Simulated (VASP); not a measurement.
Calculation: optB86b-vdW, VASP's PBE PAW potentials (set 64) (plane waves; VASP 6.6.1).

Input for VASP

**INCAR**
```
# general
SYSTEM    =  InAs
PREC      =  Accurate
ENCUT     =  520
LREAL     =  .FALSE.
LASPH     =  .TRUE.
ICHARG    =  11

# electronic loop
EDIFF     =  1E-7
NELM      =  100
ALGO      =  Normal
LMAXMIX   =  4

# smearing
ISMEAR    =  0
SIGMA     =  0.05

# functional
GGA       =  MK
LUSE_VDW  =  .TRUE.
AGGAC     =  0.0
PARAM1    =  0.1234
PARAM2    =  1.0

# output
LWAVE     =  .FALSE.
LCHARG    =  .FALSE.
LORBIT    =  11
```

### KPOINTS
```
k-points along high-symmetry lines
15
Line-mode
Reciprocal
  0.000000   0.000000   0.000000 ! GAMMA
 -0.500000  -0.500000   0.000000 ! X

 -0.500000  -0.500000   0.000000 ! X
 -0.375000  -0.375000   0.250000 ! U

 -0.375000  -0.000000   0.375000 ! K
  0.000000   0.000000   0.000000 ! GAMMA

  0.000000   0.000000   0.000000 ! GAMMA
 -0.000000  -0.000000   0.500000 ! L

 -0.000000  -0.000000   0.500000 ! L
 -0.500000  -0.250000   0.250000 ! W

 -0.500000  -0.250000   0.250000 ! W
 -0.500000  -0.500000   0.000000 ! X
```

POSCAR:
```
InAs
1
    0.0000000000     3.0717038476     3.0717038476
    3.0717038476     0.0000000000     3.0717038476
    3.0717038476     3.0717038476     0.0000000000
In As
1 1
Direct
  0.0000000000   0.0000000000   0.0000000000
  0.2500000000   0.2500000000   0.2500000000
```

POTCAR, in this order: In_d As (PBE.64 set). Program: vasp_std. Read from the step before: CHGCAR.

What VASP printed:

OUTCAR:
```
 ion  position               nearest neighbor table
   1  0.000  0.000  0.000-   2 2.66   2 2.66   2 2.66   2 2.66
   2  0.250  0.250  0.250-   1 2.66   1 2.66   1 2.66   1 2.66
  LATTYP: Found a face centered cubic cell.
 ALAT       =     6.1434076952
 Subroutine PRICEL returns:
 Original cell was already a primitive cell.
 Subroutine GETGRP returns: Found 24 space group operations
The static configuration has the point symmetry T_d .
The dynamic configuration has the point symmetry T_d .
 Subroutine INISYM returns: Found 24 space group operations
   k-points           NKPTS =     90   k-points in BZ     NKDIM =     90   number of bands    NBANDS=     13
   number of dos      NEDOS =    301   number of ions     NIONS =      2
   total plane-waves  NPLWV =  32768
   dimension x,y,z NGX =    32 NGY =   32 NGZ =   32
   dimension x,y,z NGXF=    64 NGYF=   64 NGZF=   64
   ions per type =               1   1
   PREC   = accura    normal or accurate (medium, high low for compatibility)
   ISTART =      0    job   : 0-new  1-cont  2-samecut
   ICHARG =     11    charge: 1-file 2-atom 10-const
   ISPIN  =      1    spin polarized calculation?
   LNONCOLLINEAR =      F non collinear calculations
   LSORBIT =      F    spin-orbit coupling
   INIWAV =      1    electr: 0-lowe 1-rand  2-diag
   ENCUT  =  520.0 eV  38.22 Ry    6.18 a.u.   8.08  8.08  8.08*2*pi/ulx,y,z
   NELM   =    100;   NELMIN=  2; NELMDL= -5     # of ELM steps
   EDIFF  = 0.1E-06   stopping-criterion for ELM
   LREAL  =      F    real-space projection
   NLSPLINE    = F    spline interpolate recip. space projectors
   LMAXMIX     =    4 max onsite mixed and CHGCAR
   VOSKOWN=      0    Vosko Wilk Nusair interpolation
   EDIFFG = 0.1E-05   stopping-criterion for IOM
   NSW    =      0    number of steps for IOM
   NBLOCK =      1;   KBLOCK =      1    inner block; outer block
   IBRION =     -1    ionic relax: 0-MD 1-quasi-New 2-CG
   NFREE  =      0    steps in history (QN), initial steepest desc. (CG)
   ISIF   =      2    stress and relaxation
   ISYM   =      2    0-nonsym 1-usesym 2-fastsym
   TEIN   =    0.0    initial temperature
   TEBEG  =    0.0;   TEEND  =   0.0 temperature during run
...
```

OSZICAR:
```
       N       E                     dE             d eps       ncg     rms          rms(c)
DAV:   1     0.117143591178E+03    0.11714E+03   -0.85243E+03  2345   0.148E+03
DAV:   2     0.667014163563E+01   -0.11047E+03   -0.10734E+03  2390   0.324E+02
DAV:   3    -0.164903047201E+01   -0.83192E+01   -0.80955E+01  3095   0.913E+01
DAV:   4    -0.187644220953E+01   -0.22741E+00   -0.22629E+00  2664   0.169E+01
DAV:   5    -0.188591817038E+01   -0.94760E-02   -0.94749E-02  3442   0.303E+00
DAV:   6    -0.188622744571E+01   -0.30928E-03   -0.30927E-03  2959   0.449E-01
DAV:   7    -0.188623418465E+01   -0.67389E-05   -0.67388E-05  3437   0.716E-02
DAV:   8    -0.188623429326E+01   -0.10861E-06   -0.10809E-06  2812   0.875E-03
DAV:   9    -0.188623429464E+01   -0.13824E-08   -0.15870E-08  1995   0.142E-03
   1 F= -.18862343E+01 E0= -.18846763E+01  d E =-.311597E-02
```

**OUTCAR**
```
 val. band max:        3.9571962001   @ k =   0.0000   0.0000   0.0000

 cond. band min:       4.1755340543   @ k =   0.0000   0.0000   0.0357



 k-point     1 :       0.0000    0.0000    0.0000
  band No.  band energies     occupation
      1     -10.3456      2.00000
      2     -10.3456      2.00000
      3     -10.3456      2.00000
      4     -10.2377      2.00000
      5     -10.2377      2.00000
      6      -7.6348      2.00000
      7       3.4177      2.00000
      8       3.9572      1.46455
      9       3.9572      1.46455
     10       3.9572      1.46454
     11       7.7977      0.00000
     12       7.7977      0.00000
     13       7.7977      0.00000

 k-point     2 :      -0.0357   -0.0357    0.0000
  band No.  band energies     occupation
      1     -10.3479      2.00000
      2     -10.3448      2.00000
      3     -10.3448      2.00000
      4     -10.2380      2.00000
      5     -10.2375      2.00000
      6      -7.6184      2.00000
      7       3.1069      2.00000
      8       3.9088      1.95318
      9       3.9088      1.95318
     10       4.2686      0.00000
     11       7.7260      0.00000
     12       7.8644      0.00000
     13       7.8644      0.00000

 k-point     3 :      -0.0714   -0.0714    0.0000
  band No.  band energies     occupation
      1     -10.3548      2.00000
      2     -10.3423      2.00000
      3     -10.3423      2.00000
      4     -10.2390      2.00000
      5     -10.2368      2.00000
      6      -7.5695      2.00000
      7       2.6291      2.00000
      8       3.7742      2.00000
      9       3.7742      2.00000
     10       4.7458      0.00000
     11       7.5363      0.00000
     12       8.0538      0.00000
     13       8.0538      0.00000

 k-point     4 :      -0.1071   -0.1071    0.0000
  band No.  band energies     occupation
      1     -10.3656      2.00000
      2     -10.3384      2.00000
      3     -10.3384      2.00000
      4     -10.2405      2.00000
...
```

The density is held fixed in this step, so its total energy and stress have no physical meaning. Unless said otherwise, spin-orbit coupling is left out, though it shifts the bands of the heavy elements here.

The compound is InAs in the zinc blende structure. It was relaxed first.

The band edges that VASP prints don't mark a gap here. At Γ the single s-like level (band 7), which is the conduction band's edge in real InAs, lies below the threefold p-like level (bands 8 to 10). That level is partly filled, so valence and conduction bands touch at Γ and the gap is zero. Real InAs is a semiconductor with a small direct gap: this functional puts the bands in the wrong order.
